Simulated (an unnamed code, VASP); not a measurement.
# Al (Al wire along [111], 12 atoms a period): VASP beside the unnamed code, part 2 of 2

Wanted: the spread between two codes on one cell, functional and k mesh. Of the first pair: The structure shown is the start of the unnamed-code relaxation below; VASP solves that cell, so the two are compared at the walk's first step.

VASP 6.6.1 and the unnamed code.

So far: The structure; the unnamed code: relaxation, PBE; VASP: single point, PBE, start cell, pair 1.

### Step 4. Side by side

Known differences besides the potentials themselves: the cutoff is 420 eV in the unnamed code and 400 eV in VASP. Total energies have different zeros and are not compared.

Forces on 10 of the 12 atoms, those with the largest forces and the largest differences (eV/Å; atoms numbered as in POSCAR):

```
atom         unnamed x, y, z            VASP x, y, z
 Al2    -0.304, 0.134, 0.298    -0.305, 0.135, 0.298
 Al3   -0.392, 0.231, -0.174   -0.392, 0.230, -0.175
 Al4    -0.299, 0.150, 0.108    -0.300, 0.152, 0.108
 Al5    -0.310, 0.182, 0.109    -0.312, 0.182, 0.108
 Al6    0.415, -0.139, 0.234    0.417, -0.138, 0.235
 Al7    0.010, 0.608, -0.222    0.011, 0.609, -0.222
 Al8    0.294, -0.280, 0.234    0.294, -0.282, 0.234
 Al9    0.403, -0.236, 0.035    0.404, -0.236, 0.035
Al10  -0.506, -0.293, -0.199  -0.507, -0.294, -0.199
Al11   0.501, -0.255, -0.072   0.502, -0.256, -0.072
```

The forces differ by 1.0 meV/Å r.m.s., which is 0.4 % of the r.m.s. force of 0.273 eV/Å (both taken over all components).

### Step 5. The unnamed code: relaxation, PBE

This run makes the geometry at which the two programs are then compared. The cell compared in this pair holds 840.74 Å³, against 911.26 Å³ for the pair before.

The structure compared here is the end of the unnamed-code relaxation.

This is the run of step 2 again, met here at its other cell.

### Step 6. VASP: single point, PBE, cell relaxed in part, pair 2

The same cell, functional, mesh and smearing now go to VASP, with its own data sets.

Input file INCAR:

```
SYSTEM = Al
PREC = Accurate
ENCUT = 500
EDIFF = 1E-06
NELM = 120
ISMEAR = -1
SIGMA = 0.05
LREAL = .FALSE.
ALGO = Normal
GGA = PE
NBANDS = 30
LORBIT = 11
LWAVE = .FALSE.
LCHARG = .FALSE.
ISIF = 2
LASPH = .TRUE.
GGA_COMPAT = .FALSE.
EFERMI = MIDGAP
KPAR = 2
```

Input file POSCAR:

```
Al
1.0
   11.0850000000      0.0000000000      0.0000000000
    0.0000000000     11.7480000000      0.0000000000
    0.0000000000      0.0000000000      6.4559844478
Al
12
Direct
    0.3526508730      0.4803872370      0.0427864076
    0.5674861633      0.3421779605      0.0184977205
    0.4876007288      0.6430943496      0.3285732451
    0.4395362499      0.3992163309      0.3810913760
    0.6733041081      0.4821650378      0.2808124624
    0.3959946288      0.5620785532      0.6792487480
    0.3861966976      0.3255625305      0.7448768820
    0.5242233172      0.7624479164      0.6898950510
    0.6226576210      0.4148136045      0.6540130381
    0.7130765502      0.6354709569      0.5820626915
    0.3738020514      0.7192297698      0.9910676491
    0.5923621506      0.5843196139      0.9404080626
```

Input file KPOINTS:

```
Automatic mesh
0
Gamma
1 1 12
0 0 0
```

PAW data sets: Al (PBE family, release 64).

Launch:

```sh
mpirun -np 2 vasp_std
```

Numbers of over 12 decimals in the logs are rounded to 6 here.

What it wrote:

```text
[... set-up lines as in an earlier step ...]
 entering main loop
       N       E                     dE             d eps       ncg     rms          rms(c)
DAV:   1     0.110745121683E+03    0.11075E+03   -0.93712E+03   420   0.763E+02
DAV:   2    -0.309276717540E+02   -0.14167E+03   -0.13636E+03   586   0.124E+02
DAV:   3    -0.399657339475E+02   -0.90381E+01   -0.88781E+01   504   0.317E+01
DAV:   4    -0.403476071273E+02   -0.38187E+00   -0.38153E+00   712   0.805E+00
[...]
DAV:  16    -0.368096646721E+02   -0.68726E-04   -0.21021E-05   634   0.184E-02    0.445E-03
DAV:  17    -0.368096698000E+02   -0.51279E-05   -0.48297E-06   458   0.830E-03    0.134E-03
DAV:  18    -0.368096697271E+02    0.72940E-07   -0.46428E-07   432   0.340E-03
   1 F= -.36809670E+02 E0= -.36805395E+02  d E =-.854955E-02
```

OUTCAR, selected parts (step 6):

```text
  Total       -0.3052815      0.3898494     -0.1120590     -0.0366961      0.0246147     -0.0080912
  in kB       -0.5817669      0.7429255     -0.2135478     -0.0699308      0.0469076     -0.0154192
  external PRESSURE =      -0.0174631 kB  Pullay stress =       0.0000000 kB

 POSITION                                       TOTAL-FORCE (eV/Angst)
 -----------------------------------------------------------------------------------
      3.90913      5.64359      0.27623         0.005913     -0.002443      0.002395
      6.29058      4.01991      0.11942        -0.003226     -0.000683     -0.001259
      5.40505      7.55507      2.12126        -0.000474      0.000911      0.000050
      4.87226      4.68999      2.46032        -0.001456      0.001037     -0.001584
      7.46358      5.66447      1.81292        -0.003872      0.002472      0.001233
      4.38960      6.60330      4.38522         0.003454     -0.000404      0.000195
      4.28099      3.82471      4.80891         0.003979      0.001034      0.000546
      5.81102      8.95724      4.45395        -0.001658      0.000251      0.000331
      6.90216      4.87323      4.22230        -0.002498      0.001137      0.000132
      7.90445      7.46551      3.75779        -0.003080     -0.002199     -0.001787
      4.14360      8.44951      6.39832         0.005122      0.000123     -0.000708
      6.56633      6.86459      6.07126        -0.002204     -0.001236      0.000456
 -----------------------------------------------------------------------------------
    total drift:                               -0.000007     -0.000021      0.000021

  FREE ENERGIE OF THE ION-ELECTRON SYSTEM (eV)
  ---------------------------------------------------
  free  energy   TOTEN  =       -36.8096697271 eV

  energy  without entropy=      -36.8011201769  energy(sigma->0) =      -36.80539495

[... 1 part as in an earlier step ...]

[... 2 further parts left out ...]
[key lines of the parts left out:]
E-fermi :  -1.2699
```

### Step 7. Side by side

What differs besides the data sets and the points named for the pairs above, as far as they apply: the cutoff is 420 eV in the unnamed code and 500 eV in VASP; the unnamed code's pressure holds a Pulay correction, VASP's none. Total energies have different zeros and are not compared.

Both answers:

```
              quantity  unnamed  VASP  difference
        pressure (GPa)    0.00   0.00       +0.01
gap on the k mesh (eV)   0.261  0.260      +0.001
```

The largest component of a force difference here is 3 meV/Å. A gap on the mesh is an upper bound, since the band edges may lie between its points.

### Step 8. What came out

- r.m.s. force difference (single point, PBE, start cell, pair 1): 0.37 % of the r.m.s. force
- difference in gap on the k mesh (single point, PBE, cell relaxed in part, pair 2): 8.3e-4 eV

In words: The r.m.s. force difference is 0.37 % of the r.m.s. force (single point, PBE, start cell, pair 1), within the 3 % picked in this series as the mark of a large difference. How closely two codes agree says nothing of how well the functional describes the real material.

[Lines on the potential files, build, host, timing and source positions are cut from VASP's logs without a mark.]

[Logs are printed without paths, hosts, clocks, repeated set-up lines and the standing remarks that a program may print on its own settings, such as how far it seeks lower states.]

[Hosts, paths, dates, database ids (printed as entryN), source tags and the programs' standing remarks are cut or masked in the printed files.]

[VASP runs that did not converge can be left out without a line of their own.]
